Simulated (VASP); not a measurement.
Calculation: PBE GGA, VASP's PBE PAW potentials (set 64) (plane waves; VASP).

Input for VASP

**POSCAR**
```
GeF4
1
   -2.7851784846     2.7851784846     2.7851784846
    2.7851784846    -2.7851784846     2.7851784846
    2.7851784846     2.7851784846    -2.7851784846
Ge F
1 4
Direct
  0.0000000000   0.0000000000   0.0000000000
  0.0000000000   0.6442933346   0.0000000000
  0.3557066654   0.3557066654   0.3557066654
  0.6442933346   0.0000000000   0.0000000000
  0.0000000000   0.0000000000   0.6442933346
```

File KPOINTS:
```
Automatic mesh
0
Gamma
5 5 5
0 0 0
```

### INCAR
```
IBRION  =  2
LMAXMIX  =  4   ! l cut-off of mixed one-centre charges
NELM  =  100
GGA  =  PE   ! PBE
ENCUT  =  500
LREAL  =  .False.
ISIF  =  3   ! ions, shape and volume
SIGMA  =  0.05
PREC  =  Accurate
SYSTEM  =  GeF4
EDIFF  =  1E-6   ! SCF stop (eV)
ALGO  =  Normal   ! blocked Davidson
ISMEAR  =  0
LASPH  =  .True.   ! aspherical one-centre terms
LWAVE  =  .False.
LCHARG  =  .False.
NSW  =  60   ! most ionic steps
EDIFFG  =  -0.02   ! ionic stop
```

POTCAR, in this order: Ge_d F (PBE.64 set). Program: vasp_std.

The run wrote:

### OSZICAR
```
       N       E                     dE             d eps       ncg     rms          rms(c)
DAV:   1     0.471320558571E+03    0.47132E+03   -0.22274E+04   607   0.300E+03
DAV:   2     0.329622083663E+02   -0.43836E+03   -0.42464E+03   622   0.785E+02
DAV:   3    -0.234454862871E+02   -0.56408E+02   -0.56230E+02   505   0.189E+02
DAV:   4    -0.261255267323E+02   -0.26800E+01   -0.26751E+01   645   0.477E+01
DAV:   5    -0.261841541752E+02   -0.58627E-01   -0.58591E-01   559   0.689E+00    0.106E+01
DAV:   6    -0.234392340378E+02    0.27449E+01   -0.94677E+00   693   0.792E+01    0.435E+00
DAV:   7    -0.234126441611E+02    0.26590E-01   -0.78990E-01   562   0.634E+00    0.239E+00
DAV:   8    -0.233883539341E+02    0.24290E-01   -0.14373E-01   650   0.466E+00    0.465E-01
DAV:   9    -0.233869483041E+02    0.14056E-02   -0.22578E-02   711   0.425E+00    0.158E-01
DAV:  10    -0.233875958190E+02   -0.64751E-03   -0.41920E-03   609   0.537E-01    0.768E-02
DAV:  11    -0.233876319528E+02   -0.36134E-04   -0.27536E-04   573   0.160E-01    0.396E-02
DAV:  12    -0.233876363028E+02   -0.43499E-05   -0.20131E-05   655   0.417E-02    0.197E-02
DAV:  13    -0.233876391997E+02   -0.28970E-05   -0.10755E-05   529   0.627E-02    0.265E-03
DAV:  14    -0.233876392526E+02   -0.52883E-07   -0.64768E-07   392   0.218E-02
   1 F= -.23387639E+02 E0= -.23387639E+02  d E =-.233876E+02
```

### OUTCAR
```
------------------------ aborting loop because EDIFF is reached ----------------------------------------
  FORCE on cell =-STRESS in cart. coord.  units (eV):
  Direction    XX          YY          ZZ          XY          YZ          ZX
  --------------------------------------------------------------------------------------
  Total        0.0723616      0.0723616      0.0723616      0.0000000      0.0000000     -0.0000000
  in kB        1.3415277      1.3415277      1.3415277      0.0000000      0.0000000     -0.0000000
  external PRESSURE =       1.3415277 kB  Pullay stress =       0.0000000 kB
  volume of cell :       86.42
      direct lattice vectors                 reciprocal lattice vectors
    -2.785178485  2.785178485  2.785178485     0.000000000  0.179521708  0.179521708
     2.785178485 -2.785178485  2.785178485     0.179521708  0.000000000  0.179521708
     2.785178485  2.785178485 -2.785178485     0.179521708  0.179521708  0.000000000
  FREE ENERGIE OF THE ION-ELECTRON SYSTEM (eV)
  ---------------------------------------------------
  free  energy   TOTEN  =       -23.3876392526 eV

  energy  without entropy=      -23.3876392526  energy(sigma->0) =      -23.38763925

 reached required accuracy - stopping structural energy minimisation
```
(Selected blocks of OUTCAR.)

The structure comes from a computed database's GeF4 entry (I-43m); how it stands against other phases isn't given here. It was relaxed first, which changed the volume by +15 %. The start is the result of an earlier pass.
